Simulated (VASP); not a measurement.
OSZICAR of a VASP run on TiRu (space group Pm-3m):

File OSZICAR:
```
       N       E                     dE             d eps       ncg     rms          rms(c)
DAV:   1     0.240378496953E+03    0.24038E+03   -0.13210E+04  1904   0.156E+03
DAV:   2    -0.100227289072E+02   -0.25040E+03   -0.24717E+03  1985   0.462E+02
DAV:   3    -0.219751926826E+02   -0.11952E+02   -0.11698E+02  2754   0.100E+02
DAV:   4    -0.222908720802E+02   -0.31568E+00   -0.31492E+00  2405   0.142E+01
DAV:   5    -0.222976153009E+02   -0.67432E-02   -0.67405E-02  2707   0.172E+00    0.153E+01
DAV:   6    -0.207364463400E+02    0.15612E+01   -0.15927E+01  2465   0.351E+01    0.986E+00
DAV:   7    -0.202624694724E+02    0.47398E+00   -0.12195E+01  2410   0.223E+01    0.443E+00
DAV:   8    -0.199963455381E+02    0.26612E+00   -0.18559E+00  2705   0.994E+00    0.161E+00
DAV:   9    -0.199986585732E+02   -0.23130E-02   -0.77454E-02  2084   0.249E+00    0.279E-01
DAV:  10    -0.199993315009E+02   -0.67293E-03   -0.50293E-03  2584   0.667E-01    0.988E-02
DAV:  11    -0.199994799258E+02   -0.14842E-03   -0.31926E-04  2418   0.155E-01    0.669E-02
DAV:  12    -0.199994284443E+02    0.51481E-04   -0.16412E-04  2185   0.871E-02    0.137E-02
DAV:  13    -0.199994283619E+02    0.82424E-07   -0.49231E-06  2199   0.177E-02
   1 F= -.19999428E+02 E0= -.19999396E+02  d E =-.199994E+02
       N       E                     dE             d eps       ncg     rms          rms(c)
DAV:   1    -0.200019511800E+02   -0.25227E-02   -0.56932E-02  2020   0.300E+00    0.451E-01
DAV:   2    -0.200012694190E+02    0.68176E-03   -0.36836E-02  2276   0.125E+00    0.412E-01
DAV:   3    -0.199995025539E+02    0.17669E-02   -0.21617E-02  2671   0.959E-01    0.112E-01
DAV:   4    -0.199993437830E+02    0.15877E-03   -0.15608E-03  2297   0.241E-01    0.378E-02
DAV:   5    -0.199993742581E+02   -0.30475E-04   -0.87414E-05  2714   0.511E-02    0.201E-02
DAV:   6    -0.199993947238E+02   -0.20466E-04   -0.39771E-05  3047   0.281E-02    0.905E-03
DAV:   7    -0.199993959551E+02   -0.12313E-05   -0.23067E-06  1595   0.112E-02    0.177E-03
DAV:   8    -0.199993961033E+02   -0.14821E-06   -0.22477E-07   974   0.299E-03
   2 F= -.19999396E+02 E0= -.19999366E+02  d E =0.322586E-04
       N       E                     dE             d eps       ncg     rms          rms(c)
DAV:   1    -0.200005251668E+02   -0.11292E-02   -0.23849E-02  2019   0.194E+00    0.291E-01
DAV:   2    -0.200002979448E+02    0.22722E-03   -0.16258E-02  2260   0.823E-01    0.275E-01
DAV:   3    -0.199994914043E+02    0.80654E-03   -0.95664E-03  2685   0.636E-01    0.705E-02
DAV:   4    -0.199994284560E+02    0.62948E-04   -0.61655E-04  2292   0.152E-01    0.235E-02
DAV:   5    -0.199994382819E+02   -0.98259E-05   -0.36772E-05  2664   0.330E-02    0.126E-02
DAV:   6    -0.199994446681E+02   -0.63861E-05   -0.16441E-05  2774   0.176E-02    0.589E-03
DAV:   7    -0.199994448793E+02   -0.21122E-06   -0.93933E-07  1154   0.729E-03
   3 F= -.19999445E+02 E0= -.19999413E+02  d E =-.165174E-04
```

Task: Which electronic solver shows in the log?

Result: It is blocked Davidson (ALGO = Normal, or the opening steps of other solvers). The INCAR had ALGO = Normal.

Task: Can the final energy be trusted as converged?

Result: Self-consistency was reached. It stopped with EDIFF = 1E-6, NELM = 100, NSW = 60 and EDIFFG = -0.01 after 3 ionic steps (PBEsol GGA, plane waves, VASP's PBE PAW potentials (set 64)).

The structure comes from a computed database's TiRu entry (Pm-3m); how it stands against other phases isn't given here. This run relaxes it. Symmetry was kept, so distortions that lower it aren't found. The start is the result of an earlier pass.
